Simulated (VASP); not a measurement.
Method: modified Becke-Johnson potential (mBJ), VASP's LDA PAW potentials (set 64) (plane waves; VASP 6.6.1).

Input for VASP

**KPOINTS_OPT**
```
k-points along high-symmetry lines
15
Line-mode
Reciprocal
  0.000000   0.000000   0.000000 ! GAMMA
  0.500000   0.500000   0.000000 ! S

  0.000000   0.000000   0.000000 ! GAMMA
  0.000000   0.000000   0.500000 ! Z

  0.000000   0.000000   0.000000 ! GAMMA
  0.500000   0.000000   0.000000 ! X

  0.000000   0.000000   0.000000 ! GAMMA
  0.000000   0.500000   0.000000 ! Y

  0.000000   0.000000   0.000000 ! GAMMA
  0.500000   0.000000   0.500000 ! U

  0.000000   0.000000   0.000000 ! GAMMA
  0.000000   0.500000   0.500000 ! T

  0.500000   0.500000   0.000000 ! S
  0.500000   0.500000   0.500000 ! R

  0.000000   0.000000   0.500000 ! Z
  0.500000   0.500000   0.500000 ! R
```

KPOINTS:
```
Automatic mesh
0
Gamma
5 7 7
0 0 0
```

POSCAR:
```
BAs
1
    4.5956564149     0.0000000000     0.0000000000
    0.0000000000     3.2548352013     0.0000000000
    0.0000000000     0.0000000000     3.3921572707
B As
2 2
Direct
  0.0024417407   0.0000000000   0.0000000000
  0.5024417407   0.5000000000   0.5000000000
  0.2475582593   0.0000000000   0.5000000000
  0.7475582593   0.5000000000   0.0000000000
```

INCAR:
```
ALGO=Normal
EDIFF=1E-6
ENCUT=520
ISIF=0
ISMEAR=0
LASPH=.TRUE.
LCHARG=.FALSE.
LMAXMIX=4
LMIXTAU=.TRUE.
LORBIT=11
LREAL=.FALSE.
LWAVE=.FALSE.
METAGGA=MBJ
NELM=200
PREC=Accurate
SIGMA=0.05
SYSTEM=BAs
```

POTCAR, in this order: B As (LDA.64 set). Program: vasp_std. Read from the step before: WAVECAR.

The run wrote:

### OUTCAR
```
 ion  position               nearest neighbor table
   1  0.002  0.000  0.000-   4 2.01   4 2.01   3 2.04   3 2.04
   2  0.502  0.500  0.500-   3 2.01   3 2.01   4 2.04   4 2.04
   3  0.248  0.000  0.500-   2 2.01   2 2.01   1 2.04   1 2.04
   4  0.748  0.500  0.000-   1 2.01   1 2.01   2 2.04   2 2.04
  LATTYP: Found a simple orthorhombic cell.
 ALAT       =     3.2548352013
 B/A-ratio  =     1.0421901758
 C/A-ratio  =     1.4119474968
 Subroutine PRICEL returns following result:
  LATTYP: Found a body centered orthorhombic cell.
 ALAT       =     3.2548352013
 B/A-ratio  =     1.0421901758
 C/A-ratio  =     1.4119474968
 Subroutine GETGRP returns: Found  4 space group operations
The static configuration has the point symmetry C_2v.
The dynamic configuration has the point symmetry C_2v.
 Subroutine INISYM returns: Found  4 space group operations
 Subroutine IBZKPT returns following result:
 Found     48 irreducible k-points:

 Following reciprocal coordinates:
            Coordinates               Weight
  0.000000  0.000000  0.000000      1.000000
  0.200000  0.000000  0.000000      2.000000
  0.400000  0.000000  0.000000      2.000000
  0.000000  0.142857  0.000000      2.000000
  0.200000  0.142857  0.000000      4.000000
  0.400000  0.142857  0.000000      4.000000
  0.000000  0.285714  0.000000      2.000000
  0.200000  0.285714  0.000000      4.000000
  0.400000  0.285714  0.000000      4.000000
  0.000000  0.428571  0.000000      2.000000
  0.200000  0.428571  0.000000      4.000000
  0.400000  0.428571  0.000000      4.000000
  0.000000  0.000000  0.142857      2.000000
  0.200000  0.000000  0.142857      4.000000
  0.400000  0.000000  0.142857      4.000000
  0.000000  0.142857  0.142857      4.000000
  0.200000  0.142857  0.142857      8.000000
  0.400000  0.142857  0.142857      8.000000
  0.000000  0.285714  0.142857      4.000000
  0.200000  0.285714  0.142857      8.000000
  0.400000  0.285714  0.142857      8.000000
  0.000000  0.428571  0.142857      4.000000
  0.200000  0.428571  0.142857      8.000000
  0.400000  0.428571  0.142857      8.000000
  0.000000  0.000000  0.285714      2.000000
  0.200000  0.000000  0.285714      4.000000
  0.400000  0.000000  0.285714      4.000000
  0.000000  0.142857  0.285714      4.000000
  0.200000  0.142857  0.285714      8.000000
  0.400000  0.142857  0.285714      8.000000
  0.000000  0.285714  0.285714      4.000000
  0.200000  0.285714  0.285714      8.000000
  0.400000  0.285714  0.285714      8.000000
  0.000000  0.428571  0.285714      4.000000
  0.200000  0.428571  0.285714      8.000000
  0.400000  0.428571  0.285714      8.000000
  0.000000  0.000000  0.428571      2.000000
  0.200000  0.000000  0.428571      4.000000
  0.400000  0.000000  0.428571      4.000000
  0.000000  0.142857  0.428571      4.000000
   k-points           NKPTS =     48   k-points in BZ     NKDIM =     48   number of bands    NBANDS=     12
   number of dos      NEDOS =    301   number of ions     NIONS =      4
   total plane-waves  NPLWV =  24192
   dimension x,y,z NGX =    36 NGY =   24 NGZ =   28
   dimension x,y,z NGXF=    72 NGYF=   48 NGZF=   56
   ions per type =               2   2
   PREC   = accura    normal or accurate (medium, high low for compatibility)
   ISTART =      1    job   : 0-new  1-cont  2-samecut
   ICHARG =      0    charge: 1-file 2-atom 10-const
   ISPIN  =      1    spin polarized calculation?
   LNONCOLLINEAR =      F non collinear calculations
   LSORBIT =      F    spin-orbit coupling
...
```

OSZICAR:
```
       N       E                     dE             d eps       ncg     rms          rms(c)
DAV:   1    -0.671640043863E+02   -0.67164E+02   -0.21800E+00  1152   0.171E+01    0.171E+00
DAV:   2    -0.674042472665E+02   -0.24024E+00   -0.21025E+00  1192   0.146E+01    0.381E+00
DAV:   3    -0.675568112394E+02   -0.15256E+00   -0.77471E-02  1480   0.187E+00    0.465E+00
DAV:   4    -0.672336992512E+02    0.32311E+00   -0.35303E-03  1356   0.663E-01    0.379E+00
DAV:   5    -0.664422042519E+02    0.79149E+00   -0.12385E-01  1332   0.242E+00    0.176E+00
DAV:   6    -0.660673843736E+02    0.37482E+00   -0.10044E-02  1276   0.802E-01    0.801E-01
DAV:   7    -0.659595346196E+02    0.10785E+00   -0.26832E-03  1424   0.527E-01    0.510E-01
DAV:   8    -0.660212463947E+02   -0.61712E-01   -0.61592E-03  1408   0.567E-01    0.290E-01
DAV:   9    -0.660028563511E+02    0.18390E-01   -0.16686E-03  1392   0.268E-01    0.387E-02
DAV:  10    -0.659956948446E+02    0.71615E-02   -0.86058E-05  1432   0.839E-02    0.124E-02
DAV:  11    -0.659985234428E+02   -0.28286E-02   -0.55633E-05  1236   0.695E-02    0.176E-02
DAV:  12    -0.659999101708E+02   -0.13867E-02   -0.38994E-05  1224   0.661E-02    0.118E-02
DAV:  13    -0.659985168257E+02    0.13933E-02   -0.84064E-06  1252   0.285E-02    0.139E-02
DAV:  14    -0.659996919760E+02   -0.11752E-02   -0.81337E-07   800   0.885E-03    0.816E-03
DAV:  15    -0.660010187832E+02   -0.13268E-02   -0.31636E-07   648   0.518E-03    0.193E-03
DAV:  16    -0.660008802525E+02    0.13853E-03   -0.11529E-07   652   0.374E-03    0.125E-03
DAV:  17    -0.660008160037E+02    0.64249E-04   -0.28936E-08   620   0.157E-03    0.590E-04
DAV:  18    -0.660006893220E+02    0.12668E-03   -0.90389E-09   648   0.728E-04    0.248E-04
DAV:  19    -0.660007020938E+02   -0.12772E-04   -0.27698E-09   628   0.605E-04    0.444E-05
DAV:  20    -0.660007120128E+02   -0.99190E-05   -0.60764E-10   648   0.215E-04    0.280E-05
DAV:  21    -0.660007144491E+02   -0.24363E-05   -0.14561E-10   612   0.141E-04    0.409E-05
DAV:  22    -0.660007124605E+02    0.19886E-05   -0.31283E-11   624   0.554E-05    0.259E-05
DAV:  23    -0.660007113350E+02    0.11255E-05   -0.18522E-11   604   0.429E-05    0.115E-05
DAV:  24    -0.660007110622E+02    0.27282E-06   -0.36477E-12   624   0.168E-05
   1 F= -.66000711E+02 E0= -.66000711E+02  d E =-.188308E-13
       N       E                     dE             ncg
       N       E                     dE             ncg
       N       E                     dE             ncg
```

**OUTCAR**
```
------------------------ aborting loop because EDIFF is reached ----------------------------------------
  volume of cell :       50.74
      direct lattice vectors                 reciprocal lattice vectors
     4.595656415  0.000000000  0.000000000     0.217596772  0.000000000  0.000000000
     0.000000000  3.254835201  0.000000000     0.000000000  0.307235217  0.000000000
     0.000000000  0.000000000  3.392157271     0.000000000  0.000000000  0.294797652
  FREE ENERGIE OF THE ION-ELECTRON SYSTEM (eV)
  ---------------------------------------------------
  free  energy   TOTEN  =       -66.0007110622 eV

  energy  without entropy=      -66.0007110622  energy(sigma->0) =      -66.00071106

     CMBJ =    1.0000

     CMBJA=   -0.0120

     CMBJB=    1.0230

     CMBJE=    0.5000

    CMBJ =    1.2174

 total charge

# of ion       s       p       d       tot
------------------------------------------
    1        0.690   1.249   0.000   1.939
    2        0.690   1.249   0.000   1.939
    3        1.190   1.764   0.118   3.072
    4        1.190   1.764   0.118   3.072
--------------------------------------------------
tot          3.761   6.026   0.235  10.022
```
(Selected blocks of OUTCAR.)

**OUTCAR**
```
 val. band max:        7.1896323373   @ k =   0.0000   0.0000   0.0000

 cond. band min:       8.3452326874   @ k =   0.0000   0.0000   0.0000


 Fermi energy:         7.4291815067

 k-point     1 :       0.0000    0.0000    0.0000
  band No.  band energies     occupation
      1      -8.8872      2.00000
      2      -4.1159      2.00000
      3      -1.7994      2.00000
      4       2.3294      2.00000
      5       3.0197      2.00000
      6       6.7621      2.00000
      7       7.1863      2.00000
      8       7.1896      2.00000
      9       8.3452      0.00000
     10       9.2841      0.00000
     11      10.6778      0.00000
     12      10.7330      0.00000

 k-point     2 :       0.2000    0.0000    0.0000
  band No.  band energies     occupation
      1      -8.6468      2.00000
      2      -5.2679      2.00000
      3      -0.3699      2.00000
      4       2.5769      2.00000
      5       3.2598      2.00000
      6       5.8751      2.00000
      7       6.2464      2.00000
      8       6.3964      2.00000
      9       8.3776      0.00000
     10       9.8835      0.00000
     11      10.2860      0.00000
     12      11.8528      0.00000

 k-point     3 :       0.4000    0.0000    0.0000
  band No.  band energies     occupation
      1      -7.9330      2.00000
      2      -6.7749      2.00000
      3       1.9208      2.00000
      4       3.3056      2.00000
      5       3.9644      2.00000
      6       4.2399      2.00000
      7       4.4623      2.00000
      8       5.0727      2.00000
      9       8.7198      0.00000
     10       9.4270      0.00000
     11      11.4030      0.00000
     12      13.4523      0.00000

 k-point     4 :       0.0000    0.1429    0.0000
  band No.  band energies     occupation
      1      -8.6399      2.00000
      2      -4.0454      2.00000
      3      -1.6713      2.00000
      4       1.9229      2.00000
      5       2.5476      2.00000
      6       5.7119      2.00000
...
```

mBJ is a potential without an energy functional, so only the levels count.

The compound is BAs in the zinc blende structure. This cell is a bulk cell without vacuum, strained like a (110) film held at an in-plane strain of -3 % and -3 %. It holds two primitive cells, so zinc blende's X point along the cell's long axis folds onto Γ: both band edges at Γ in the list above don't mean a direct gap. On the finer k-point lines the lowest empty level lies slightly off Γ, towards X of this cell, at 8.343 eV.
